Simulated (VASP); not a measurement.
# VASP inputs for TlGeF3 (strained cubic perovskite)

INCAR

```
LASPH = .TRUE.
LWAVE = .FALSE.
LCHARG = .FALSE.
EDIFF = 1E-7
NBANDS = 32
IBRION = -1
ISMEAR = -1
SIGMA = 0.02
NSW = 0
ISIF = 2
LREAL = .FALSE.
GGA = PE
NELM = 120
PREC = Accurate
ENCUT = 520
```

KPOINTS

```
KPOINTS created by Atomic Simulation Environment
0
Gamma
6 6 6
0 0 0
```

KPOINTS_OPT

```
special points
4
Reciprocal
0.0000000000 0.0000000000 0.0000000000 1
0.0000000000 0.5000000000 0.0000000000 1
0.5000000000 0.5000000000 0.0000000000 1
0.5000000000 0.5000000000 0.5000000000 1
```

POSCAR

```
Tl Ge F
 1.0000000000000000
     4.4167700558999998   -0.0552096257000000    0.0000000000000000
    -0.0552096257000000    4.4167700558999998    0.0000000000000000
     0.0000000000000000    0.0000000000000000    4.4167700558999998
 Tl  Ge  F
   1   1   3
Cartesian
  0.0000000000000000  0.0000000000000000  0.0000000000000000
  2.1807802151000004  2.1807802151000004  2.2083850279500004
  2.1807802151000004  2.1807802151000004  0.0000000000000000
  2.2083850279499999 -0.0276048128500000  2.2083850279500004
 -0.0276048128500000  2.2083850279499999  2.2083850279500004
```

VASP ran with the recommended PBE PAW datasets (48 valence electrons in the cell).

Problem. Estimate the main results of this run.

Solution. gap between bands v and c 1.30 eV; least direct gap 2.06 eV; pressure 2.6 GPa.

Band v is the last that the valence electrons fill when counted band by band, and c is the next. Levels in eV from the top of v:

| point | v−1 | v | c | c+1 |
| --- | --- | --- | --- | --- |
| Γ | -5.00 | -4.97 | 4.07 | 4.11 |
| X | -3.70 | -2.77 | 1.62 | 3.37 |
| M | -3.75 | -1.26 | 1.30 | 1.31 |
| R | -4.60 | 0.00 | 2.06 | 2.13 |

The PBE single point behind this (5 atoms in its input) took 2 min on one MPI rank of Intel Xeon Platinum 8488C. The command was `mpirun -np 1 vasp_std`. The host was shared with other jobs, which can slow a run.
